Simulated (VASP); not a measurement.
HfS$_{2}$ (1T layered) is relaxed at rising pressure, each step from the one before. Symmetry mostly holds the structure type, and other phases were not tried. The mesh follows the cell, and a change of mesh leaves a small step in the series.

Here is the system:

```
HfS2
1.0
    1.82203    -3.15586     0.00000
    1.82203     3.15586     0.00000
    0.00000     0.00000     6.56716
Hf S
1 2
Direct
  0.00000   0.00000   0.00000
  0.33333   0.66667   0.21991
  0.66667   0.33333   0.78009
```

Method: PBE GGA, VASP's PBE PAW potentials (set 64) (plane waves; VASP). Settings: 500 eV cut-off, 7×7×4 Γ-centred mesh, Gaussian smearing of 0.050 eV (from 20 GPa on, first-order Methfessel–Paxton smearing of 0.1 eV), potentials Hf_pv S.

Without a dispersion term in the relaxation, distances and binding between the weakly bound layers, chains or molecules are unreliable, and so is what depends on them.

```
P (GPa)  V (Å³/atom)  H − H(0) (eV/atom)  space group   k-mesh
-------  -----------  ------------------  -----------  -------
0              25.17               0.000        P-3m1    7×7×4
5              20.56               0.690        P-3m1    7×7×4
10             19.18               1.308        P-3m1    7×7×4
20             17.38               2.442        P-3m1  10×10×6
30             16.16               3.487        P-3m1  11×11×6
45             14.76               4.933        P-3m1  11×11×6
```

Pressures at which the relaxation failed are left out.
